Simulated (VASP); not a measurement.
Level of theory: revTPSS meta-GGA, VASP's PBE PAW potentials (set 64) (plane waves; VASP).

The input files of a VASP run:

KPOINTS:
```
Automatic
0
gamma
 7 7 7
```

### POSCAR
```
SnTe
1
    0.0000000000     3.1600000000     3.1600000000
    3.1600000000     0.0000000000     3.1600000000
    3.1600000000     3.1600000000     0.0000000000
Sn Te
1 1
Direct
  0.0000000000   0.0000000000   0.0000000000
  0.5000000000   0.5000000000   0.5000000000
```

INCAR:
```
# general
SYSTEM   =  SnTe
PREC     =  Accurate
ENCUT    =  520   # plane-wave cut-off (eV)
LREAL    =  .FALSE.   # projection in real space or not
LASPH    =  .TRUE.   # aspherical one-centre terms

# electronic loop
EDIFF    =  1E-6   # SCF stop (eV)
NELM     =  100   # most electronic steps
ALGO     =  Normal   # blocked Davidson
LMAXMIX  =  4   # l cut-off of mixed one-centre charges
LMIXTAU  =  .TRUE.

# smearing
ISMEAR   =  0   # Gaussian
SIGMA    =  0.05   # width (eV)

# functional
METAGGA  =  RTPSS

# ions
IBRION   =  2   # conjugate gradients
NSW      =  60   # most ionic steps
ISIF     =  3
EDIFFG   =  -0.01   # ionic stop

# output
LWAVE    =  .FALSE.
LCHARG   =  .FALSE.
```

POTCAR, in this order: Sn_d Te (PBE.64 set). Program: vasp_std.

The run wrote:

### OUTCAR
```
 ion  position               nearest neighbor table
   1  0.000  0.000  0.000-   2 3.16   2 3.16   2 3.16   2 3.16   2 3.16   2 3.16
   2  0.500  0.500  0.500-   1 3.16   1 3.16   1 3.16   1 3.16   1 3.16   1 3.16
  LATTYP: Found a face centered cubic cell.
 ALAT       =     6.3200000000
 Subroutine PRICEL returns:
 Original cell was already a primitive cell.
 Subroutine GETGRP returns: Found 48 space group operations
The static configuration has the point symmetry O_h .
The dynamic configuration has the point symmetry O_h .
 Subroutine INISYM returns: Found 48 space group operations
 Subroutine IBZKPT returns following result:
 Found     20 irreducible k-points:

 Following reciprocal coordinates:
            Coordinates               Weight
  0.000000  0.000000  0.000000      1.000000
  0.142857  0.000000  0.000000      8.000000
  0.285714  0.000000  0.000000      8.000000
  0.428571  0.000000  0.000000      8.000000
  0.142857  0.142857  0.000000      6.000000
  0.285714  0.142857  0.000000     24.000000
  0.428571  0.142857  0.000000     24.000000
 -0.428571  0.142857  0.000000     24.000000
 -0.285714  0.142857  0.000000     24.000000
 -0.142857  0.142857  0.000000     12.000000
  0.285714  0.285714  0.000000      6.000000
  0.428571  0.285714  0.000000     24.000000
 -0.428571  0.285714  0.000000     24.000000
 -0.285714  0.285714  0.000000     12.000000
  0.428571  0.428571  0.000000      6.000000
 -0.428571  0.428571  0.000000     12.000000
  0.428571  0.285714  0.142857     24.000000
 -0.428571  0.285714  0.142857     48.000000
 -0.428571  0.428571  0.142857     24.000000
 -0.285714  0.428571  0.142857     24.000000
   k-points           NKPTS =     20   k-points in BZ     NKDIM =     20   number of bands    NBANDS=     14
   number of dos      NEDOS =    301   number of ions     NIONS =      2
   total plane-waves  NPLWV =  46656
   dimension x,y,z NGX =    36 NGY =   36 NGZ =   36
   dimension x,y,z NGXF=    72 NGYF=   72 NGZF=   72
   ions per type =               1   1
   PREC   = accura    normal or accurate (medium, high low for compatibility)
   ISTART =      0    job   : 0-new  1-cont  2-samecut
   ICHARG =      2    charge: 1-file 2-atom 10-const
   ISPIN  =      1    spin polarized calculation?
   LNONCOLLINEAR =      F non collinear calculations
   LSORBIT =      F    spin-orbit coupling
   INIWAV =      1    electr: 0-lowe 1-rand  2-diag
   ENCUT  =  520.0 eV  38.22 Ry    6.18 a.u.   8.31  8.31  8.31*2*pi/ulx,y,z
   NELM   =    100;   NELMIN=  2; NELMDL= -5     # of ELM steps
   EDIFF  = 0.1E-05   stopping-criterion for ELM
   LREAL  =      F    real-space projection
   NLSPLINE    = F    spline interpolate recip. space projectors
   LMAXMIX     =    4 max onsite mixed and CHGCAR
   VOSKOWN=      0    Vosko Wilk Nusair interpolation
   EDIFFG = -.1E-01   stopping-criterion for IOM
   NSW    =     60    number of steps for IOM
   NBLOCK =      1;   KBLOCK =     60    inner block; outer block
   IBRION =      2    ionic relax: 0-MD 1-quasi-New 2-CG
   NFREE  =      1    steps in history (QN), initial steepest desc. (CG)
   ISIF   =      3    stress and relaxation
   ISYM   =      2    0-nonsym 1-usesym 2-fastsym
   TEIN   =    0.0    initial temperature
   TEBEG  =    0.0;   TEEND  =   0.0 temperature during run
   SMASS  =  -3.00    Nose mass-parameter (am)
   PSTRESS=    0.0 pullay stress
   NELECT =      20.0000    total number of electrons
   EFERMI =   0.00;   METHOD = LEGACY
   ISMEAR =     0;   SIGMA  =   0.05  broadening in eV -4-tet -1-fermi 0-gaus
   IALGO  =     38    algorithm
   LDIAG  =      T    sub-space diagonalisation (order eigenvalues)
   IMIX   =      4    mixing-type and parameters
     AMIX     =   0.40;   BMIX     =  1.00
     AMIX_MAG =   1.60;   BMIX_MAG =  1.00
...
```

OSZICAR:
```
       N       E                     dE             d eps       ncg     rms          rms(c)
DAV:   1     0.156781563400E+03    0.15678E+03   -0.10043E+04   560   0.167E+03
DAV:   2     0.390313582868E+02   -0.11775E+03   -0.11523E+03   584   0.371E+02
DAV:   3     0.283785760789E+02   -0.10653E+02   -0.10564E+02   740   0.111E+02
DAV:   4     0.281243436599E+02   -0.25423E+00   -0.25415E+00   674   0.180E+01
DAV:   5     0.281174224514E+02   -0.69212E-02   -0.69211E-02   756   0.299E+00    0.732E+00
DAV:   6     0.304442256582E+02    0.23268E+01   -0.10985E+01   634   0.520E+01    0.296E+00
DAV:   7     0.297765101476E+02   -0.66772E+00   -0.11507E+00   560   0.149E+01    0.185E+00
DAV:   8     0.298916435122E+02    0.11513E+00   -0.15726E-01   656   0.391E+00    0.138E+00
DAV:   9     0.298018563194E+02   -0.89787E-01   -0.45142E-01   584   0.102E+01    0.646E-01
DAV:  10     0.298057361640E+02    0.38798E-02   -0.14459E-01   578   0.617E+00    0.648E-01
DAV:  11     0.298053793880E+02   -0.35678E-03   -0.97206E-03   656   0.125E+00    0.275E-01
DAV:  12     0.297986123345E+02   -0.67671E-02   -0.72592E-03   566   0.137E+00    0.970E-02
DAV:  13     0.297983333242E+02   -0.27901E-03   -0.26488E-03   620   0.807E-01    0.741E-02
DAV:  14     0.297981319385E+02   -0.20139E-03   -0.29853E-04   584   0.249E-01    0.470E-02
DAV:  15     0.297981335596E+02    0.16211E-05   -0.27620E-05   656   0.821E-02    0.381E-02
DAV:  16     0.297981282819E+02   -0.52777E-05   -0.17980E-05   566   0.658E-02    0.105E-02
DAV:  17     0.297981307025E+02    0.24206E-05   -0.76041E-06   572   0.502E-02    0.449E-03
DAV:  18     0.297981293134E+02   -0.13891E-05   -0.15180E-06   408   0.189E-02    0.465E-03
DAV:  19     0.297981286720E+02   -0.64142E-06   -0.73074E-07   298   0.119E-02
   1 F= 0.29798129E+02 E0= 0.29798129E+02  d E =0.297981E+02
```

### OUTCAR
```
------------------------ aborting loop because EDIFF is reached ----------------------------------------
  FORCE on cell =-STRESS in cart. coord.  units (eV):
  Direction    XX          YY          ZZ          XY          YZ          ZX
  --------------------------------------------------------------------------------------
  Total       -0.0114904     -0.0114904     -0.0114904     -0.0000000     -0.0000000      0.0000000
  in kB       -0.2917129     -0.2917129     -0.2917129     -0.0000000     -0.0000000      0.0000000
  external PRESSURE =      -0.2917129 kB  Pullay stress =       0.0000000 kB
  volume of cell :       63.11
      direct lattice vectors                 reciprocal lattice vectors
     0.000000000  3.160000000  3.160000000    -0.158227848  0.158227848  0.158227848
     3.160000000  0.000000000  3.160000000     0.158227848 -0.158227848  0.158227848
     3.160000000  3.160000000  0.000000000     0.158227848  0.158227848 -0.158227848
 POSITION                                       TOTAL-FORCE (eV/Angst)
 -----------------------------------------------------------------------------------
      0.00000      0.00000      0.00000        -0.000000      0.000000     -0.000000
      3.16000      3.16000      3.16000         0.000000      0.000000      0.000000
 -----------------------------------------------------------------------------------
    total drift:                               -0.000000      0.000000      0.000000
  FREE ENERGIE OF THE ION-ELECTRON SYSTEM (eV)
  ---------------------------------------------------
  free  energy   TOTEN  =        29.7981286720 eV

  energy  without entropy=       29.7981286720  energy(sigma->0) =       29.79812867

 reached required accuracy - stopping structural energy minimisation
```
(Selected blocks of OUTCAR.)

The compound is SnTe in the rock salt structure, which distorts at low temperature. The starting cell already met the relaxation's stopping criterion at this level, so the run ended after one ionic step with the cell unchanged.
